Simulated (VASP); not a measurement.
OSZICAR of a VASP run on HfS$_{2}$ (space group P-3m1):

### OSZICAR
```
...
DAV:   2    -0.229228467009E+02    0.18680E+00   -0.43943E-01   594   0.454E+00    0.251E+00
DAV:   3    -0.228593498775E+02    0.63497E-01   -0.11352E-01   636   0.224E+00    0.160E+00
DAV:   4    -0.228545900125E+02    0.47599E-02   -0.12455E-02   762   0.798E-01    0.144E+00
DAV:   5    -0.228544255495E+02    0.16446E-03   -0.13600E-03   675   0.206E-01    0.149E-01
DAV:   6    -0.228541737115E+02    0.25184E-03   -0.10234E-03   682   0.210E-01    0.120E-01
DAV:   7    -0.228541818182E+02   -0.81067E-05   -0.46695E-05   650   0.512E-02    0.284E-02
DAV:   8    -0.228541841692E+02   -0.23510E-05   -0.75511E-06   650   0.196E-02    0.714E-03
DAV:   9    -0.228541844800E+02   -0.31084E-06   -0.29348E-07   451   0.423E-03
   2 F= -.22854184E+02 E0= -.22854184E+02  d E =0.167884E-01
       N       E                     dE             d eps       ncg     rms          rms(c)
DAV:   1    -0.229782972302E+02   -0.12411E+00   -0.25846E+00   594   0.120E+01    0.454E+00
DAV:   2    -0.229121923859E+02    0.66105E-01   -0.14719E-01   594   0.262E+00    0.145E+00
DAV:   3    -0.228906708906E+02    0.21521E-01   -0.40934E-02   594   0.137E+00    0.960E-01
DAV:   4    -0.228892649668E+02    0.14059E-02   -0.33581E-03   762   0.425E-01    0.912E-01
DAV:   5    -0.228891945583E+02    0.70409E-04   -0.85863E-04   675   0.148E-01    0.221E-01
DAV:   6    -0.228890893184E+02    0.10524E-03   -0.49623E-04   608   0.136E-01    0.988E-02
DAV:   7    -0.228890890079E+02    0.31044E-06   -0.24609E-05   699   0.371E-02    0.185E-02
DAV:   8    -0.228890911444E+02   -0.21365E-05   -0.52489E-06   659   0.159E-02    0.382E-03
DAV:   9    -0.228890910843E+02    0.60095E-07   -0.67253E-07   367   0.546E-03
   3 F= -.22889091E+02 E0= -.22889091E+02  d E =-.181182E-01
       N       E                     dE             d eps       ncg     rms          rms(c)
DAV:   1    -0.228891077976E+02   -0.16653E-04   -0.50854E-04   594   0.169E-01    0.642E-02
DAV:   2    -0.228890946719E+02    0.13126E-04   -0.28948E-05   622   0.370E-02    0.204E-02
DAV:   3    -0.228890905236E+02    0.41482E-05   -0.79930E-06   629   0.191E-02    0.136E-02
DAV:   4    -0.228890904419E+02    0.81782E-07   -0.62904E-07   325   0.624E-03
   4 F= -.22889090E+02 E0= -.22889090E+02  d E =-.181175E-01
       N       E                     dE             d eps       ncg     rms          rms(c)
DAV:   1    -0.228903773027E+02   -0.12868E-02   -0.47071E-02   510   0.148E+00    0.193E-01
DAV:   2    -0.228897205709E+02    0.65673E-03   -0.23841E-03   657   0.332E-01    0.114E-01
DAV:   3    -0.228896165427E+02    0.10403E-03   -0.28369E-04   670   0.951E-02    0.541E-02
DAV:   4    -0.228895934417E+02    0.23101E-04   -0.40833E-05   657   0.372E-02    0.295E-02
DAV:   5    -0.228895863903E+02    0.70513E-05   -0.19484E-05   622   0.265E-02    0.131E-02
DAV:   6    -0.228895864633E+02   -0.73029E-07   -0.17834E-06   485   0.967E-03
   5 F= -.22889586E+02 E0= -.22889586E+02  d E =-.496021E-03
       N       E                     dE             d eps       ncg     rms          rms(c)
DAV:   1    -0.228939661604E+02   -0.43798E-02   -0.23383E-01   510   0.330E+00    0.431E-01
DAV:   2    -0.228906750069E+02    0.32912E-02   -0.11992E-02   671   0.745E-01    0.252E-01
DAV:   3    -0.228901592741E+02    0.51573E-03   -0.13995E-03   670   0.210E-01    0.122E-01
DAV:   4    -0.228900415799E+02    0.11769E-03   -0.19896E-04   650   0.815E-02    0.657E-02
DAV:   5    -0.228900069466E+02    0.34633E-04   -0.10346E-04   643   0.622E-02    0.284E-02
DAV:   6    -0.228900090130E+02   -0.20665E-05   -0.98965E-06   643   0.222E-02    0.130E-02
DAV:   7    -0.228900094584E+02   -0.44533E-06   -0.12884E-06   391   0.709E-03
   6 F= -.22890009E+02 E0= -.22890009E+02  d E =-.919017E-03
       N       E                     dE             d eps       ncg     rms          rms(c)
DAV:   1    -0.228912310620E+02   -0.12220E-02   -0.63853E-02   510   0.157E+00    0.269E-01
DAV:   2    -0.228906758203E+02    0.55524E-03   -0.31344E-03   510   0.408E-01    0.154E-01
DAV:   3    -0.228905099114E+02    0.16591E-03   -0.23604E-04   609   0.102E-01    0.825E-02
DAV:   4    -0.228904378342E+02    0.72077E-04   -0.16945E-04   622   0.817E-02    0.306E-02
DAV:   5    -0.228904338131E+02    0.40211E-05   -0.12207E-05   793   0.250E-02    0.283E-02
DAV:   6    -0.228904322179E+02    0.15952E-05   -0.22442E-06   449   0.105E-02    0.361E-03
DAV:   7    -0.228904321683E+02    0.49567E-07   -0.26880E-07   262   0.396E-03
   7 F= -.22890432E+02 E0= -.22890432E+02  d E =-.422710E-03
       N       E                     dE             d eps       ncg     rms          rms(c)
DAV:   1    -0.228983927847E+02   -0.79606E-02   -0.57290E-01   510   0.471E+00    0.816E-01
DAV:   2    -0.228934944026E+02    0.48984E-02   -0.27993E-02   510   0.122E+00    0.466E-01
DAV:   3    -0.228920111159E+02    0.14833E-02   -0.20403E-03   616   0.299E-01    0.256E-01
DAV:   4    -0.228913391892E+02    0.67193E-03   -0.15788E-03   622   0.248E-01    0.887E-02
DAV:   5    -0.228913110560E+02    0.28133E-04   -0.11644E-04   793   0.768E-02    0.836E-02
DAV:   6    -0.228913082609E+02    0.27952E-05   -0.21096E-05   574   0.312E-02    0.144E-02
DAV:   7    -0.228913079082E+02    0.35266E-06   -0.23064E-06   464   0.105E-02
   8 F= -.22891308E+02 E0= -.22891308E+02  d E =-.129845E-02
       N       E                     dE             d eps       ncg     rms          rms(c)
DAV:   1    -0.229190542674E+02   -0.27746E-01   -0.22678E+00   510   0.936E+00    0.166E+00
DAV:   2    -0.229001981809E+02    0.18856E-01   -0.11007E-01   510   0.242E+00    0.945E-01
DAV:   3    -0.228943460568E+02    0.58521E-02   -0.76800E-03   616   0.582E-01    0.536E-01
DAV:   4    -0.228915188943E+02    0.28272E-02   -0.66345E-03   622   0.501E-01    0.171E-01
DAV:   5    -0.228914139534E+02    0.10494E-03   -0.50324E-04   793   0.158E-01    0.162E-01
DAV:   6    -0.228914167813E+02   -0.28279E-05   -0.83112E-05   574   0.615E-02    0.337E-02
DAV:   7    -0.228914161183E+02    0.66295E-06   -0.10632E-05   587   0.217E-02    0.150E-02
DAV:   8    -0.228914162122E+02   -0.93889E-07   -0.14581E-06   388   0.775E-03
   9 F= -.22891416E+02 E0= -.22891416E+02  d E =-.140675E-02
       N       E                     dE             d eps       ncg     rms          rms(c)
DAV:   1    -0.228978439381E+02   -0.64278E-02   -0.49359E-01   510   0.434E+00    0.724E-01
DAV:   2    -0.228934535593E+02    0.43904E-02   -0.24356E-02   510   0.113E+00    0.414E-01
DAV:   3    -0.228921618517E+02    0.12917E-02   -0.19416E-03   608   0.288E-01    0.216E-01
DAV:   4    -0.228916529988E+02    0.50885E-03   -0.12213E-03   629   0.220E-01    0.906E-02
DAV:   5    -0.228916360211E+02    0.16978E-04   -0.91519E-05   801   0.680E-02    0.793E-02
DAV:   6    -0.228916428724E+02   -0.68513E-05   -0.20683E-05   573   0.307E-02    0.924E-03
DAV:   7    -0.228916431461E+02   -0.27368E-06   -0.16174E-06   402   0.917E-03
  10 F= -.22891643E+02 E0= -.22891643E+02  d E =-.163369E-02
       N       E                     dE             d eps       ncg     rms          rms(c)
DAV:   1    -0.228919388443E+02   -0.29597E-03   -0.23203E-02   510   0.862E-01    0.159E-01
DAV:   2    -0.228919146384E+02    0.24206E-04   -0.11110E-03   510   0.212E-01    0.107E-01
DAV:   3    -0.228918989067E+02    0.15732E-04   -0.56547E-05   643   0.481E-02    0.461E-02
DAV:   4    -0.228918936440E+02    0.52627E-05   -0.13827E-05   622   0.199E-02    0.217E-02
DAV:   5    -0.228918929839E+02    0.66011E-06   -0.36245E-06   590   0.115E-02
  11 F= -.22891893E+02 E0= -.22891893E+02  d E =-.249838E-03
       N       E                     dE             d eps       ncg     rms          rms(c)
DAV:   1    -0.228921518120E+02   -0.25817E-03   -0.35712E-02   510   0.107E+00    0.196E-01
DAV:   2    -0.228921131233E+02    0.38689E-04   -0.17000E-03   510   0.262E-01    0.133E-01
DAV:   3    -0.228920886987E+02    0.24425E-04   -0.86564E-05   650   0.595E-02    0.577E-02
DAV:   4    -0.228920805452E+02    0.81535E-05   -0.21689E-05   622   0.249E-02    0.272E-02
DAV:   5    -0.228920796539E+02    0.89125E-06   -0.59108E-06   628   0.144E-02
  12 F= -.22892080E+02 E0= -.22892080E+02  d E =-.436508E-03
       N       E                     dE             d eps       ncg     rms          rms(c)
DAV:   1    -0.228923354625E+02   -0.25492E-03   -0.14270E-01   510   0.214E+00    0.395E-01
DAV:   2    -0.228921793205E+02    0.15614E-03   -0.68014E-03   510   0.523E-01    0.268E-01
DAV:   3    -0.228920798343E+02    0.99486E-04   -0.34117E-04   650   0.118E-01    0.118E-01
DAV:   4    -0.228920451262E+02    0.34708E-04   -0.88775E-05   622   0.507E-02    0.549E-02
DAV:   5    -0.228920415389E+02    0.35873E-05   -0.23580E-05   636   0.288E-02    0.169E-02
DAV:   6    -0.228920411777E+02    0.36119E-06   -0.47686E-06   580   0.133E-02
  13 F= -.22892041E+02 E0= -.22892041E+02  d E =-.398032E-03
       N       E                     dE             d eps       ncg     rms          rms(c)
DAV:   1    -0.228922444229E+02   -0.20288E-03   -0.48905E-02   510   0.125E+00    0.229E-01
DAV:   2    -0.228921790131E+02    0.65410E-04   -0.23150E-03   510   0.305E-01    0.159E-01
DAV:   3    -0.228921429958E+02    0.36017E-04   -0.12393E-04   643   0.705E-02    0.668E-02
DAV:   4    -0.228921313648E+02    0.11631E-04   -0.27897E-05   622   0.283E-02    0.316E-02
DAV:   5    -0.228921299905E+02    0.13743E-05   -0.76116E-06   636   0.165E-02    0.926E-03
DAV:   6    -0.228921303774E+02   -0.38685E-06   -0.13383E-06   311   0.754E-03
  14 F= -.22892130E+02 E0= -.22892130E+02  d E =-.487231E-03
```

**Question.** Which electronic solver shows in the log?

**Answer.** It is blocked Davidson (ALGO = Normal, or the opening steps of other solvers). The INCAR had ALGO = Normal.

**Question.** Can the final energy be trusted as converged?

**Answer.** The calculation finished and met its thresholds. It stopped with EDIFF = 1E-6, NELM = 100, NSW = 50 and EDIFFG = -0.01 after 14 ionic steps (PBE GGA, plane waves, VASP's PBE PAW potentials (set 64)). At this cut-off the stress carries a Pulay error, which pulls relaxed volumes low. Energy and stress use the plane-wave basis of the starting cell.

The structure comes from a computed database's HfS2 entry; how it stands against other phases isn't given here. This run relaxes it. Symmetry was kept, so distortions that lower it aren't found. The run is one of a series of settings (EDIFFG = -0.01, IBRION = 2, ISIF = 3, NSW = 50 against the base run), some of them coarse on purpose.
